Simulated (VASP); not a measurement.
ZnS (wurtzite): the cohesive energy from VASP (plane waves, PAW) at several levels of theory. Atoms are spin-polarised in a large box without symmetry, with the spin fixed by Hund's rule, and may not be in the lowest state of each functional; no zero-point energy is added.

```json
[
 {"level": "LDA", "cohesive energy (eV/atom)": "3.74"},
 {"level": "PBE", "cohesive energy (eV/atom)": "2.88"},
 {"level": "PBEsol", "cohesive energy (eV/atom)": "3.28"},
 {"level": "r2SCAN", "cohesive energy (eV/atom)": "3.15"}
]
```

The cell of the LDA run:

```cif
data_S2Zn2
_chemical_formula_sum 'Zn2 S2'
_space_group_name_H-M_alt 'P63mc'
_space_group_IT_number 186
_space_group_name_Hall 'P 6c -2c'
_cell_length_a 3.74266
_cell_length_b 3.74266
_cell_length_c 6.14920
_cell_angle_alpha 90.000
_cell_angle_beta 90.000
_cell_angle_gamma 120.000
loop_
_atom_site_label
_atom_site_type_symbol
_atom_site_symmetry_multiplicity
_atom_site_Wyckoff_symbol
_atom_site_fract_x
_atom_site_fract_y
_atom_site_fract_z
_atom_site_occupancy
Zn1 Zn 2 b 0.33333 0.66667 0.00065 1
S1 S 2 b 0.33333 0.66667 0.37435 1
```

Only levels that ran to the end are used. Left out are those held back, those with too coarse a band path, GW runs whose mesh misses a band edge, hybrids' fits of cells that aren't cubic and levels without matching references; a question may draw on a part of the rest.
